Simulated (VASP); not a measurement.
Here is the system:

```xyz
4
Lattice="3.7480 0.0000 0.0000 -1.8740 3.2458 0.0000 0.0000 0.0000 19.4619" Properties=species:S:1:pos:R:3 pbc="T T T"
Ga     1.8740     1.0819     8.5167
Ga     1.8740     1.0819    10.9453
Se     0.0000     2.1639     7.3462
Se     0.0000     2.1639    12.1157
```

Calculation: PBEsol GGA with spin-orbit coupling, VASP's PBE PAW potentials (set 64) (plane waves; VASP). Numerical set-up: 400 eV cut-off, 6×6×1 Γ-centred mesh, Gaussian smearing of 0.050 eV, potentials Ga_d Se.

The cell holds a wide vacuum, so values per volume refer to the whole cell.

### Question
Give the energies of bands 29 to 42 at the high-symmetry points, in eV from the valence-band maximum.

### Answer

```
band      Γ      M      K
----  -----  -----  -----
29    -0.71  -3.12  -4.03
30    -0.71  -3.12  -3.92
31    -0.64  -2.00  -3.63
32    -0.64  -2.00  -3.50
33    -0.43  -1.71  -2.18
34    -0.43  -1.71  -2.15
35    -0.30  -1.70  -1.67
36    -0.30  -1.70  -1.55
37    -0.08  -1.33  -1.43
38    -0.08  -1.33  -1.42
39     2.03   2.24   2.47
40     2.03   2.24   2.50
41     2.94   2.30   3.35
42     2.94   2.30   3.47
```

The gap is indirect, 2.03 eV, from the valence maximum at K-Γ at 0.73 to the conduction minimum at Γ.

The cell is a sheet with vacuum, built from a generated structure.
